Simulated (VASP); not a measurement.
# GaCuSbI: band offset of CuI and GaSb

GaCuSbI, interface, 32 atoms in the cell. PBE, superlattice band alignment; PAW potentials Cu, Ga_d, I, Sb (PBE set).

Materials: CuI, GaSb; Interface: (110); Units of each material: 4.

## Input

INCAR.step1:
```
ALGO = Normal
EDIFF = 1E-7
EDIFFG = -0.005
ENCUT = 450
IBRION = 2
ISIF = 3
ISMEAR = 0
KPAR = 4
LASPH = True
LCHARG = False
LREAL = False
LWAVE = False
NELM = 100
NSW = 30
PREC = Accurate
SIGMA = 0.05
```

INCAR.step2:
```
ALGO = Normal
EDIFF = 1E-6
ENCUT = 370
ISMEAR = 0
KPAR = 4
LASPH = True
LCHARG = False
LREAL = False
LVHAR = True
LWAVE = False
NELM = 100
PREC = Accurate
SIGMA = 0.05
```

INCAR.step3, as INCAR.step2 but for:
```
- ENCUT = 370
- LVHAR = True
+ EDIFFG = -0.01
+ ENCUT = 430
+ IBRION = 2
+ ISIF = 3
+ LATTICE_CONSTRAINTS = .FALSE. .FALSE. .TRUE.
+ NSW = 30
```

INCAR.step5:
```
AEXX = 0.25
ALGO = Normal
EDIFF = 1E-5
ENCUT = 370
GGA = PE
HFSCREEN = 0.2
ISMEAR = 0
KPAR = 4
LASPH = True
LCHARG = False
LHFCALC = True
LREAL = False
LVHAR = True
LWAVE = False
NELM = 100
PREC = Accurate
PRECFOCK = Fast
SIGMA = 0.05
```

INCAR.step7:
```
ALGO = Normal
EDIFF = 1E-6
EDIFFG = -0.03
ENCUT = 370
IBRION = 2
ISIF = 2
ISMEAR = 0
KPAR = 4
LASPH = True
LCHARG = False
LREAL = False
LVHAR = True
LWAVE = False
NCORE = 1
NELM = 100
NSW = 25
PREC = Accurate
SIGMA = 0.05
```

KPOINTS.step1:
```
k-points
0
Gamma
  6 6 6
```

KPOINTS.step2:
```
k-points
0
Gamma
  3 5 5
```

KPOINTS.step5:
```
k-points
0
Gamma
  3 4 4
```

KPOINTS.step7:
```
k-points
0
Gamma
  3 5 1
```

POSCAR.step1:
```
CuI
1.0
    0.0000000000      3.0315000000      3.0315000000
    3.0315000000      0.0000000000      3.0315000000
    3.0315000000      3.0315000000      0.0000000000
I Cu
1 1
Direct
    0.0000000000      0.0000000000      0.0000000000
    0.2500000000      0.2500000000      0.2500000000
```

POSCAR.step2:
```
CuI
1.0
    6.0739697955      0.0000000000      0.0000000000
    0.0000000000      4.2949452311      0.0000000000
    0.0000000000      0.0000000000      4.2949452311
I Cu
2 2
Direct
    0.0000000000      0.0000000000      0.0000000000
    0.5000000000      0.5000000000      0.5000000000
    0.7500000000      0.5000000000      0.0000000000
    0.2500000000      0.0000000000      0.5000000000
```

POSCAR.step3:
```
GaSb
1.0
    6.0739697955      0.0000000000      0.0000000000
    0.0000000000      4.2949452311      0.0000000000
    0.0000000000      0.0000000000      4.3890261135
Sb Ga
2 2
Direct
    0.0000000000      0.0000000000      0.0000000000
    0.5000000000      0.5000000000      0.5000000000
    0.7500000000      0.5000000000      0.0000000000
    0.2500000000      0.0000000000      0.5000000000
```

POSCAR.step4:
```
GaSb
1.0
    6.0739697955      0.0000000000      0.0000000000
    0.0000000000      4.2949452311      0.0000000000
    0.0000000000      0.0000000000      4.4675398933
Sb Ga
2 2
Direct
    0.0032391630      0.0000000000      0.0000000000
    0.5032391630      0.5000000000      0.5000000000
    0.7467608370      0.5000000000      0.0000000000
    0.2467608370      0.0000000000      0.5000000000
```

POSCAR.step7:
```
GaCuSbI
1.0
    6.0739697955      0.0000000000      0.0000000000
    0.0000000000      4.2949452311      0.0000000000
    0.0000000000      0.0000000000     35.0499404976
I Cu Sb Ga
8 8 8 8
Direct
    0.0000000000      0.0000000000      0.0000000000
    0.5000000000      0.5000000000      0.0612689380
    0.0000000000      0.0000000000      0.1225378750
    0.5000000000      0.5000000000      0.1838068130
    0.0000000000      0.0000000000      0.2450757500
    0.5000000000      0.5000000000      0.3063446880
    0.0000000000      0.0000000000      0.3676136250
    0.5000000000      0.5000000000      0.4288825630
    0.7500000000      0.5000000000      0.0000000000
    0.2500000000      0.0000000000      0.0612689380
    0.7500000000      0.5000000000      0.1225378750
    0.2500000000      0.0000000000      0.1838068130
    0.7500000000      0.5000000000      0.2450757500
    0.2500000000      0.0000000000      0.3063446880
    0.7500000000      0.5000000000      0.3676136250
    0.2500000000      0.0000000000      0.4288825630
    0.0032391630      0.0000000000      0.4901515000
    0.5032391630      0.5000000000      0.5538825630
    0.0032391630      0.0000000000      0.6176136250
    0.5032391630      0.5000000000      0.6813446880
    0.0032391630      0.0000000000      0.7450757500
    0.5032391630      0.5000000000      0.8088068130
    0.0032391630      0.0000000000      0.8725378750
    0.5032391630      0.5000000000      0.9362689380
    0.7467608370      0.5000000000      0.4901515000
    0.2467608370      0.0000000000      0.5538825630
    0.7467608370      0.5000000000      0.6176136250
    0.2467608370      0.0000000000      0.6813446880
    0.7467608370      0.5000000000      0.7450757500
    0.2467608370      0.0000000000      0.8088068130
    0.7467608370      0.5000000000      0.8725378750
    0.2467608370      0.0000000000      0.9362689380
```

Commands (each step's output is kept before the next begins):
```
cat potpaw_PBE.64/I/POTCAR potpaw_PBE.64/Cu/POTCAR > POTCAR
cp INCAR.step1 INCAR
cp KPOINTS.step1 KPOINTS
cp POSCAR.step1 POSCAR
mpirun -np 4 vasp_std > vasp.out
rm WAVECAR CHG
cp INCAR.step2 INCAR
cp KPOINTS.step2 KPOINTS
cp POSCAR.step2 POSCAR
mpirun -np 4 vasp_std > vasp.out
cat potpaw_PBE.64/Sb/POTCAR potpaw_PBE.64/Ga_d/POTCAR > POTCAR
rm WAVECAR CHG
cp INCAR.step3 INCAR
cp POSCAR.step3 POSCAR
mpirun -np 4 vasp_std > vasp.out
rm WAVECAR CHG
cp INCAR.step2 INCAR
cp POSCAR.step4 POSCAR
mpirun -np 4 vasp_std > vasp.out
cat potpaw_PBE.64/I/POTCAR potpaw_PBE.64/Cu/POTCAR > POTCAR
rm WAVECAR CHG
cp INCAR.step5 INCAR
cp KPOINTS.step5 KPOINTS
cp POSCAR.step2 POSCAR
mpirun -np 4 vasp_std > vasp.out
cat potpaw_PBE.64/Sb/POTCAR potpaw_PBE.64/Ga_d/POTCAR > POTCAR
rm WAVECAR CHG
cp POSCAR.step4 POSCAR
mpirun -np 4 vasp_std > vasp.out
cat potpaw_PBE.64/I/POTCAR potpaw_PBE.64/Cu/POTCAR potpaw_PBE.64/Sb/POTCAR potpaw_PBE.64/Ga_d/POTCAR > POTCAR
rm WAVECAR CHG
cp INCAR.step7 INCAR
cp KPOINTS.step7 KPOINTS
cp POSCAR.step7 POSCAR
mpirun -np 4 vasp_std > vasp.out
```

## Result

- Valence offset, second less first (eV): 0.39
- Conduction offset, second less first (eV): -0.72
- Valence offset by core potentials (eV): 0.42
- Valence offset with HSE06 edges (eV): 0.97
- Conduction offset with HSE06 edges (eV): -1.04
- Type: I
- Second's layer height over the first's: 1.040

CuI and GaSb:

| Quantity | CuI | GaSb |
|---|---|---|
| Gap (eV) | 1.12 | 0.02 |
| Gap under HSE06 (eV) | 2.58 | 0.58 |

Limits: the second material is strained onto the first one's lattice, and spin-orbit coupling is left out.

VASP 6.6.1 took 4905 s on 4 cores (Intel Xeon 6975P-C (Granite Rapids)), a shared host.
